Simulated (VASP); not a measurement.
These are HSE06 screened hybrid, VASP's PBE PAW potentials (set 64) (plane waves; VASP) values and carry that method's errors.

A VASP calculation is set up with these files.

**INCAR**
```
! general
SYSTEM   = CdTe
PREC     = Accurate
ENCUT    = 300   ! plane-wave cut-off (eV)
LREAL    = F   ! projection in real space or not
LASPH    = T   ! aspherical one-centre terms
ISYM     = 3

! electronic loop
EDIFF    = 1E-6   ! SCF stop (eV)
NELM     = 100
ALGO     = Normal   ! blocked Davidson
LMAXMIX  = 4   ! l cut-off of mixed one-centre charges

! smearing
ISMEAR   = 0
SIGMA    = 0.01

! functional
GGA      = PE   ! PBE
LHFCALC  = T
AEXX     = 0.25
HFSCREEN = 0.2
PRECFOCK = Fast

! ions
ISIF     = 2   ! forces and stress, cell fixed

! output
LWAVE    = F
LCHARG   = F
```

### POSCAR
```
CdTe
1.0
  0.0000000000   3.2821150000   3.2821150000
  3.2821150000   0.0000000000   3.2821150000
  3.2821150000   3.2821150000   0.0000000000
Cd Te
1 1
Cartesian
 -0.0252361822   0.0143855100  -0.0076276353
  1.6662936822   1.6266719900   1.6486851353
```

### KPOINTS
```
Automatic mesh
0
G
 5 5 5
```

POTCAR, in this order: Cd Te (PBE.64 set). Program: vasp_std.

Output of the run:

OSZICAR:
```
       N       E                     dE             d eps       ncg     rms          rms(c)
DAV:   1    -0.206690955987E+04   -0.20669E+04   -0.67253E+03  1742   0.770E+02
DAV:   2    -0.213780068558E+04   -0.70891E+02   -0.68925E+02  1958   0.218E+02
DAV:   3    -0.214038852418E+04   -0.25878E+01   -0.25830E+01  1998   0.413E+01
DAV:   4    -0.214043958682E+04   -0.51063E-01   -0.51056E-01  2155   0.493E+00
DAV:   5    -0.614761186082E+01    0.21343E+04   -0.10998E+01  1638   0.401E+01    0.138E+01
DAV:   6    -0.603959315553E+01    0.10802E+00   -0.62848E-01  1824   0.616E+00    0.873E+00
DAV:   7    -0.602525982906E+01    0.14333E-01   -0.18207E-01  2205   0.285E+00    0.605E+00
DAV:   8    -0.602490205266E+01    0.35778E-03   -0.15000E-02  1858   0.917E-01    0.370E+00
DAV:   9    -0.602319975530E+01    0.17023E-02   -0.11938E-03  1833   0.332E-01    0.221E+00
DAV:  10    -0.602246777354E+01    0.73198E-03   -0.40453E-04  1886   0.163E-01    0.126E+00
DAV:  11    -0.602227624244E+01    0.19153E-03   -0.20158E-04  1866   0.983E-02    0.700E-01
DAV:  12    -0.602224068626E+01    0.35556E-04   -0.66829E-05  2047   0.603E-02    0.390E-01
DAV:  13    -0.602224190470E+01   -0.12184E-05   -0.22913E-05  1836   0.383E-02    0.222E-01
DAV:  14    -0.602224954837E+01   -0.76437E-05   -0.95344E-06  1836   0.250E-02    0.128E-01
DAV:  15    -0.602225607140E+01   -0.65230E-05   -0.40865E-06  1838   0.159E-02    0.757E-02
DAV:  16    -0.602226032898E+01   -0.42576E-05   -0.18161E-06  1821   0.102E-02    0.453E-02
DAV:  17    -0.602226282614E+01   -0.24972E-05   -0.81063E-07  1366   0.666E-03    0.274E-02
DAV:  18    -0.602226422016E+01   -0.13940E-05   -0.44364E-07  1349   0.488E-03    0.171E-02
DAV:  19    -0.602226497363E+01   -0.75347E-06   -0.20573E-07  1269   0.328E-03
   1 F= -.60222650E+01 E0= -.60222650E+01  d E =-.486779E-37
```

OUTCAR:
```
------------------------ aborting loop because EDIFF is reached ----------------------------------------
  FORCE on cell =-STRESS in cart. coord.  units (eV):
  Direction    XX          YY          ZZ          XY          YZ          ZX
  --------------------------------------------------------------------------------------
  Total       -0.0112072     -0.0009734      0.0027038     -0.1128700     -0.2765922      0.1484803
  in kB       -0.2539317     -0.0220554      0.0612630     -2.5573935     -6.2669919      3.3642485
  external PRESSURE =      -0.0715747 kB  Pullay stress =       0.0000000 kB
  volume of cell :       70.71
      direct lattice vectors                 reciprocal lattice vectors
     0.000000000  3.282115000  3.282115000    -0.152340792  0.152340792  0.152340792
     3.282115000  0.000000000  3.282115000     0.152340792 -0.152340792  0.152340792
     3.282115000  3.282115000  0.000000000     0.152340792  0.152340792 -0.152340792
  FREE ENERGIE OF THE ION-ELECTRON SYSTEM (eV)
  ---------------------------------------------------
  free  energy   TOTEN  =        -6.0222649736 eV

  energy  without entropy=       -6.0222649736  energy(sigma->0) =       -6.02226497

  exchange ACFDT corr.  =         0.00000000  see jH, gK, PRB 81, 115126
```
(Selected blocks of OUTCAR.)

At this cut-off the stress carries a Pulay error, which pulls relaxed volumes low.

The structure comes from a computed database's CdTe entry; how it stands against other phases isn't given here. The cell was not relaxed at this level, atoms are displaced from their ideal sites.
